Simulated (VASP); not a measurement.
Computed with rev-vdW-DF2, VASP's PBE PAW potentials (set 64) (plane waves; VASP).

A VASP calculation is set up with these files.

File KPOINTS:
```
Automatic mesh
0
Gamma
12 12 7
0 0 0
```

INCAR:
```
SYSTEM = Er
PREC = Accurate; ENCUT = 520; LREAL = F
LASPH = T
EDIFF = 1E-7; NELM = 100; ALGO = Normal
LMAXMIX = 6
ISMEAR = 1; SIGMA = 0.1
GGA = MK; LUSE_VDW = T; AGGAC = 0.0
PARAM1 = 0.1234568; PARAM2 = 0.7114; ZAB_VDW = -1.8867
IBRION = 2; NSW = 30; ISIF = 4
EDIFFG = -0.01
LWAVE = F; LCHARG = F
```

File POSCAR:
```
Er
1
    1.7534932422    -3.0371389597     0.0000000000
    1.7534932422     3.0371389597     0.0000000000
    0.0000000000     0.0000000000     5.3959917290
Er
2
Direct
  0.3333330000   0.6666670000   0.2500000000
  0.6666670000   0.3333330000   0.7500000000
```

POTCAR, in this order: Er_3 (PBE.64 set). Program: vasp_std.

The resulting files:

**OSZICAR**
```
       N       E                     dE             d eps       ncg     rms          rms(c)
DAV:   1     0.527314225149E+02    0.52731E+02   -0.86398E+03  3307   0.138E+03
DAV:   2    -0.175398632715E+01   -0.54485E+02   -0.53162E+02  3296   0.548E+02
DAV:   3    -0.433774713882E+01   -0.25838E+01   -0.24395E+01  3539   0.634E+01
DAV:   4    -0.443428872080E+01   -0.96542E-01   -0.92866E-01  3505   0.106E+01
DAV:   5    -0.443842910937E+01   -0.41404E-02   -0.42036E-02  3404   0.187E+00    0.257E+01
DAV:   6    -0.444990153234E+01   -0.11472E-01   -0.24535E-02  3329   0.315E+00    0.153E+01
DAV:   7    -0.446580649091E+01   -0.15905E-01   -0.44751E-02  3229   0.434E+00    0.371E-01
DAV:   8    -0.446581391413E+01   -0.74232E-05   -0.27805E-03  3180   0.765E-01    0.768E-02
DAV:   9    -0.446583695251E+01   -0.23038E-04   -0.17569E-04  3359   0.171E-01    0.312E-02
DAV:  10    -0.446583441023E+01    0.25423E-05   -0.22476E-05  3352   0.583E-02    0.410E-02
DAV:  11    -0.446583530762E+01   -0.89739E-06   -0.22193E-06  3062   0.162E-02    0.218E-03
DAV:  12    -0.446583547732E+01   -0.16971E-06   -0.13057E-07  1946   0.631E-03    0.284E-03
DAV:  13    -0.446583545056E+01    0.26760E-07   -0.43590E-08  1793   0.103E-02
   1 F= -.44658355E+01 E0= -.44648574E+01  d E =-.446584E+01
       N       E                     dE             d eps       ncg     rms          rms(c)
DAV:   1    -0.446997680016E+01   -0.41413E-02   -0.14622E-01  3052   0.485E+00    0.259E-01
DAV:   2    -0.446813164578E+01    0.18452E-02   -0.37005E-03  3274   0.917E-01    0.170E-01
DAV:   3    -0.446724596206E+01    0.88568E-03   -0.10441E-03  3777   0.371E-01    0.916E-02
DAV:   4    -0.446724585303E+01    0.10902E-06   -0.13078E-04  3286   0.975E-02    0.360E-02
DAV:   5    -0.446724516658E+01    0.68645E-06   -0.39343E-06  3612   0.292E-02    0.426E-03
DAV:   6    -0.446724506120E+01    0.10538E-06   -0.27674E-07  2241   0.691E-03    0.194E-03
DAV:   7    -0.446724503958E+01    0.21626E-07   -0.40174E-08  1643   0.715E-03
   2 F= -.44672450E+01 E0= -.44664437E+01  d E =-.140959E-02
       N       E                     dE             d eps       ncg     rms          rms(c)
DAV:   1    -0.447088477071E+01   -0.36397E-02   -0.16710E-01  3017   0.518E+00    0.278E-01
DAV:   2    -0.446874266826E+01    0.21421E-02   -0.42659E-03  3277   0.982E-01    0.184E-01
DAV:   3    -0.446772384427E+01    0.10188E-02   -0.11898E-03  3800   0.392E-01    0.102E-01
DAV:   4    -0.446772205824E+01    0.17860E-05   -0.14858E-04  3291   0.105E-01    0.392E-02
DAV:   5    -0.446772115270E+01    0.90554E-06   -0.48275E-06  3694   0.318E-02    0.407E-03
DAV:   6    -0.446772105971E+01    0.92994E-07   -0.39976E-07  2562   0.679E-03
   3 F= -.44677211E+01 E0= -.44671958E+01  d E =-.188561E-02
```

File OUTCAR:
```
------------------------ aborting loop because EDIFF is reached ----------------------------------------
  FORCE on cell =-STRESS in cart. coord.  units (eV):
  Direction    XX          YY          ZZ          XY          YZ          ZX
  --------------------------------------------------------------------------------------
  Total        0.5660537      0.5660535      0.5546603      0.0000000     -0.0000000      0.0000000
  in kB       15.7796801     15.7796754     15.4620695      0.0000000     -0.0000000      0.0000000
  external PRESSURE =      15.6738083 kB  Pullay stress =       0.0000000 kB
  volume of cell :       57.47
      direct lattice vectors                 reciprocal lattice vectors
     1.743580060 -3.019968806  0.000000000     0.286766299 -0.165564624  0.000000000
     1.743580060  3.019968806  0.000000000     0.286766299  0.165564624 -0.000000000
     0.000000000  0.000000000  5.457524374    -0.000000000  0.000000000  0.183233263
 POSITION                                       TOTAL-FORCE (eV/Angst)
 -----------------------------------------------------------------------------------
      1.74358      1.00666      1.36438         0.000000      0.000000      0.000000
      1.74358     -1.00666      4.09314        -0.000000     -0.000000      0.000000
 -----------------------------------------------------------------------------------
    total drift:                                0.000000      0.000083     -0.000012
  FREE ENERGIE OF THE ION-ELECTRON SYSTEM (eV)
  ---------------------------------------------------
  free  energy   TOTEN  =        -4.4677210597 eV

  energy  without entropy=       -4.4661452486  energy(sigma->0) =       -4.46719579

 reached required accuracy - stopping structural energy minimisation
```
(Selected blocks of OUTCAR.)

File CONTCAR:
```
Er
   1.00000000000000
     1.7435800597260054   -3.0199688058986034    0.0000000000000000
     1.7435800597260054    3.0199688058986034    0.0000000000000000
     0.0000000000000000    0.0000000000000000    5.4575243742624853
  Er
     2
Direct
     0.3333330000000032    0.6666669999999968    0.2500000000000000
     0.6666669999999968    0.3333330000000032    0.7500000000000000
```

**OUTCAR**
```
 val. band max:        3.1986324714   @ k =   0.3333   0.1667   0.4286

 cond. band min:       3.2108889370   @ k =   0.1667   0.0833   0.1429


 Fermi energy:         3.2075854012

 k-point     1 :       0.0000    0.0000    0.0000
  band No.  band energies     occupation
      1     -21.7129      2.00000
      2     -21.0832      2.00000
      3     -21.0832      2.00000
      4     -20.9629      2.00000
      5     -20.9629      2.00000
      6     -20.9142      2.00000
      7      -2.4021      2.00000
      8       0.8354      2.00000
      9       4.5225     -0.00000
     10       5.1964     -0.00000
     11       5.1964     -0.00000
     12       5.6168      0.00000
     13       5.9698      0.00000

 k-point     2 :       0.0833   -0.0000    0.0000
  band No.  band energies     occupation
      1     -21.6966      2.00000
      2     -21.1165      2.00000
      3     -21.0946      2.00000
      4     -20.9984      2.00000
      5     -20.9671      2.00000
      6     -20.9220      2.00000
      7      -2.2233      2.00000
      8       1.0105      2.00000
      9       4.3128     -0.00000
     10       4.7639     -0.00000
     11       5.3661      0.00000
     12       5.7452      0.00000
     13       5.9526      0.00000

 k-point     3 :       0.1667   -0.0000    0.0000
  band No.  band energies     occupation
      1     -21.6498      2.00000
      2     -21.2078      2.00000
      3     -21.1248      2.00000
      4     -21.0928      2.00000
      5     -20.9794      2.00000
      6     -20.9456      2.00000
      7      -1.7127      2.00000
      8       1.4790      2.00000
      9       3.7922     -0.00000
     10       4.1135     -0.00000
     11       5.2681      0.00000
     12       5.8375      0.00000
     13       5.8716      0.00000

 k-point     4 :       0.2500   -0.0000    0.0000
  band No.  band energies     occupation
      1     -21.5789      2.00000
      2     -21.3329      2.00000
      3     -21.2156      2.00000
...
```

The 4f electrons are frozen in the core of the lanthanide potential, so 4f levels and their magnetism are missing. Er is a metal: the band maximum and minimum printed in OUTCAR are only the levels next to the Fermi energy on this k-mesh, not the edges of a gap.

The crystal is elemental Er in the hcp structure. This cell is one point of a volume scan, at 0.97 of the reference volume. Symmetry was kept, so distortions that lower it aren't found.
